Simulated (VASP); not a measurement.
OSZICAR of a VASP run on InN (relaxed from the wurtzite structure, space group P6_3mc):

File OSZICAR:
```
       N       E                     dE             d eps       ncg     rms          rms(c)
DAV:   1     0.345924037195E+03    0.34592E+03   -0.18274E+04  3696   0.228E+03
DAV:   2     0.188179416947E+02   -0.32711E+03   -0.31951E+03  3858   0.484E+02
DAV:   3    -0.258501739136E+02   -0.44668E+02   -0.44081E+02  5100   0.185E+02
DAV:   4    -0.272132536184E+02   -0.13631E+01   -0.13593E+01  4506   0.349E+01
DAV:   5    -0.272545855191E+02   -0.41332E-01   -0.41323E-01  4784   0.567E+00    0.138E+01
DAV:   6    -0.231297716959E+02    0.41248E+01   -0.18069E+01  6354   0.593E+01    0.104E+01
DAV:   7    -0.232165052497E+02   -0.86734E-01   -0.20118E+00  3762   0.115E+01    0.327E+00
DAV:   8    -0.231755275930E+02    0.40978E-01   -0.22078E-01  5902   0.495E+00    0.172E+00
DAV:   9    -0.231606984464E+02    0.14829E-01   -0.54033E-02  6212   0.367E+00    0.449E-01
DAV:  10    -0.231583336034E+02    0.23648E-02   -0.92222E-03  5978   0.141E+00    0.172E-01
DAV:  11    -0.231587601886E+02   -0.42659E-03   -0.51083E-03  5766   0.672E-01    0.171E-01
DAV:  12    -0.231585243520E+02    0.23584E-03   -0.10377E-03  5798   0.405E-01    0.244E-02
DAV:  13    -0.231585330875E+02   -0.87355E-05   -0.83326E-05  4400   0.675E-02    0.136E-02
DAV:  14    -0.231585324075E+02    0.68001E-06   -0.27704E-06  5854   0.171E-02    0.820E-03
DAV:  15    -0.231585318996E+02    0.50791E-06   -0.10428E-06  4928   0.944E-03    0.309E-03
DAV:  16    -0.231585318194E+02    0.80202E-07   -0.78090E-07  5442   0.742E-03
   1 F= -.23158532E+02 E0= -.23158532E+02  d E =0.000000E+00
```

Which electronic solver shows in the log?

It is blocked Davidson (ALGO = Normal, or the opening steps of other solvers). The INCAR had ALGO = Normal.

Can the final energy be trusted as converged?

The run converged. It stopped with EDIFF = 1E-7, NELM = 100 (PBEsol GGA, plane waves, VASP's PBE PAW potentials (set 64)).

The structure was generated: InN was put into the wurtzite type (P6_3mc), which is its known stable phase. It was relaxed first.
